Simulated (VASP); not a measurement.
Consider the following.

```yaml
crystal:
  lattice:
    - [4.43896, 0.00000, 0.00000]
    - [0.00000, 4.43896, 0.00000]
    - [0.00000, 0.00000, 4.43896]
  atoms:
    - { symbol: Mn, position: [0.36354, 0.13646, 0.86354] }
    - { symbol: Mn, position: [0.13646, 0.86354, 0.36354] }
    - { symbol: Mn, position: [0.86354, 0.36354, 0.13646] }
    - { symbol: Mn, position: [0.63646, 0.63646, 0.63646] }
    - { symbol: Si, position: [0.65422, 0.84578, 0.15422] }
    - { symbol: Si, position: [0.84578, 0.15422, 0.65422] }
    - { symbol: Si, position: [0.15422, 0.65422, 0.84578] }
    - { symbol: Si, position: [0.34578, 0.34578, 0.34578] }
```

All values below come from PBE GGA, VASP's PBE PAW potentials (set 64) (plane waves; VASP). Numerical set-up: 300 eV cut-off, 8×8×8 Γ-centred mesh shifted by (0.5, 0.5, 0.5), Fermi-Dirac smearing of 0.10 eV, potentials Mn_pv Si.

At this cut-off the stress carries a Pulay error, which pulls relaxed volumes low. The run has a spin-polarised start. It ends ferromagnetic. Other spin orders were not tried in this run.

Problem. Give the force on each atom (eV/Å).

Solution. 
```tsv
atom	Fx	Fy	Fz
Mn1	-0.142	0.142	-0.142
Mn2	0.142	-0.142	-0.142
Mn3	-0.142	-0.142	0.142
Mn4	0.142	0.142	0.142
Si5	0.023	-0.023	0.023
Si6	-0.023	0.023	0.023
Si7	0.023	0.023	-0.023
Si8	-0.023	-0.023	-0.023
```

Problem. Give the stress tensor in GPa (positive for a compressed cell).

Solution. 
```
11.51   0.00   0.00
 0.00  11.51   0.00
 0.00   0.00  11.51
```
The pressure is its mean diagonal, 11.51 GPa.

The structure comes from a computed database's MnSi entry, with its cell rescaled, so the pressure isn't that of the entry's own cell; how it stands against other phases isn't given here. The cell was not relaxed at this level.
